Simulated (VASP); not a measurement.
All values below come from PBE GGA, VASP's PBE PAW potentials (set 64) (plane waves; VASP).

VASP ran on this input.

**KPOINTS**
```
Automatic mesh
0
Gamma
11 11 1
0 0 0
```

**INCAR**
```
LMAXMIX = 6
SYSTEM = W(110) slab
DIPOL = 0.5 0.5 0.5
ISMEAR = 1   # Methfessel-Paxton
IDIPOL = 3
LCHARG = .False.
LREAL = .False.   # projection in real space or not
NELM = 100
EDIFF = 1E-6
LORBIT = 11   # lm-projected
PREC = Normal
ALGO = Normal   # blocked Davidson
ENCUT = 400
LWAVE = .False.
LASPH = .True.   # aspherical one-centre terms
LDIPOL = .True.
GGA = PE   # PBE
NELMIN = 4
LVHAR = .True.
SIGMA = 0.1
```

File POSCAR:
```
W(110) slab
1
    2.7601786713     0.0000000000     0.0000000000
   -0.9200592209     2.6023214727     0.0000000000
    0.0000000000     0.0000000000    26.3974027847
W
5
Direct
  0.5000000000   0.5000000000   0.3324105730
  1.0000000000   1.0000000000   0.4145976503
  0.5000000000   0.5000000000   0.5000000000
  0.0000000000   0.0000000000   0.5854023497
  0.5000000000   0.5000000000   0.6675894270
```

POTCAR, in this order: W_sv (PBE.64 set). Program: vasp_std. Read from the step before: WAVECAR.

The resulting files:

OSZICAR:
```
       N       E                     dE             d eps       ncg     rms          rms(c)
DAV:   1    -0.618190806037E+02   -0.61819E+02   -0.96361E-05  3946   0.888E-02    0.195E-02
DAV:   2    -0.618190824837E+02   -0.18800E-05   -0.30947E-04  3916   0.156E-01    0.244E-02
DAV:   3    -0.618190650662E+02    0.17417E-04   -0.82177E-05  3754   0.820E-02    0.556E-03
DAV:   4    -0.618190644637E+02    0.60255E-06   -0.58140E-06  3154   0.180E-02
   1 F= -.61819064E+02 E0= -.61819445E+02  d E =0.114175E-02
```

File OUTCAR:
```
------------------------ aborting loop because EDIFF is reached ----------------------------------------
  FORCE on cell =-STRESS in cart. coord.  units (eV):
  Direction    XX          YY          ZZ          XY          YZ          ZX
  --------------------------------------------------------------------------------------
  Total       -3.4413539     -3.6932696     -0.0435346     -0.3562630      0.0000000      0.0000000
  in kB      -29.0790747    -31.2077356     -0.3678628     -3.0103841      0.0000000      0.0000000
  external PRESSURE =     -20.2182243 kB  Pullay stress =       0.0000000 kB
  volume of cell :      189.61
      direct lattice vectors                 reciprocal lattice vectors
     2.760178671  0.000000000  0.000000000     0.362295387  0.128090712  0.000000000
    -0.920059221  2.602321473  0.000000000     0.000000000  0.384272278  0.000000000
     0.000000000  0.000000000 26.397402785     0.000000000  0.000000000  0.037882515
 POSITION                                       TOTAL-FORCE (eV/Angst)
 -----------------------------------------------------------------------------------
      0.92006      1.30116      8.77478        -0.000000      0.000000     -0.012215
      0.00000      0.00000     10.94430         0.000000     -0.000000      0.017972
      0.92006      1.30116     13.19870        -0.000000      0.000000      0.000000
      0.00000      0.00000     15.45310         0.000000      0.000000     -0.017972
      0.92006      1.30116     17.62263        -0.000000      0.000000      0.012215
 -----------------------------------------------------------------------------------
    total drift:                                0.000000     -0.000000      0.000000
  FREE ENERGIE OF THE ION-ELECTRON SYSTEM (eV)
  ---------------------------------------------------
  free  energy   TOTEN  =       -61.8190644637 eV

  energy  without entropy=      -61.8202062169  energy(sigma->0) =      -61.81944505

 total charge

# of ion       s       p       d       tot
------------------------------------------
    1        2.416   6.233   3.315  11.965
    2        2.400   6.332   3.355  12.087
    3        2.395   6.319   3.345  12.059
    4        2.400   6.332   3.355  12.087
    5        2.416   6.233   3.315  11.965
--------------------------------------------------
tot         12.028  31.450  16.684  60.162
```
(Selected blocks of OUTCAR.)

File OUTCAR:
```
 val. band max:        2.0366290609   @ k =  -0.3636   0.2727   0.0000

 cond. band min:       2.0749792066   @ k =  -0.1818   0.1818   0.0000


 Fermi energy:         2.0693140952

 k-point     1 :       0.0000    0.0000    0.0000
  band No.  band energies     occupation
      1     -72.0934      2.00000
      2     -72.0737      2.00000
      3     -71.9858      2.00000
      4     -71.8972      2.00000
      5     -71.8960      2.00000
      6     -36.8447      2.00000
      7     -36.6603      2.00000
      8     -36.2910      2.00000
      9     -36.0711      2.00000
     10     -35.9958      2.00000
     11     -35.9375      2.00000
     12     -35.7870      2.00000
     13     -35.7441      2.00000
     14     -35.7440      2.00000
     15     -35.7286      2.00000
     16     -35.6701      2.00000
     17     -35.6088      2.00000
     18     -35.5956      2.00000
     19     -35.4840      2.00000
     20     -35.4840      2.00000
     21      -7.0969      2.00000
     22      -6.0816      2.00000
     23      -4.7063      2.00000
     24      -3.9741      2.00000
     25      -3.9609      2.00000
     26      -1.2944      2.00000
     27      -0.9114      2.00000
     28      -0.1506      2.00000
     29       0.4418      2.00000
     30       0.5361      2.00000
     31       0.6852      2.00000
     32       0.8630      2.00000
     33       0.9171      2.00000
     34       0.9802      2.00000
     35       1.1432      2.00000
     36       2.0225      1.70428
     37       2.0768      0.87374
     38       2.7876     -0.00000
     39       3.7243     -0.00000
     40       3.8796     -0.00000
     41       3.8960     -0.00000
     42       4.0676     -0.00000

 k-point     2 :       0.0909    0.0000    0.0000
  band No.  band energies     occupation
      1     -72.0867      2.00000
      2     -72.0681      2.00000
      3     -71.9818      2.00000
      4     -71.8931      2.00000
      5     -71.8921      2.00000
      6     -36.8184      2.00000
...
```

Unless said otherwise, spin-orbit coupling is left out, though it shifts the bands of the heavy elements here.

The cell is a thin slab with vacuum, built from W (bcc): (110) face.
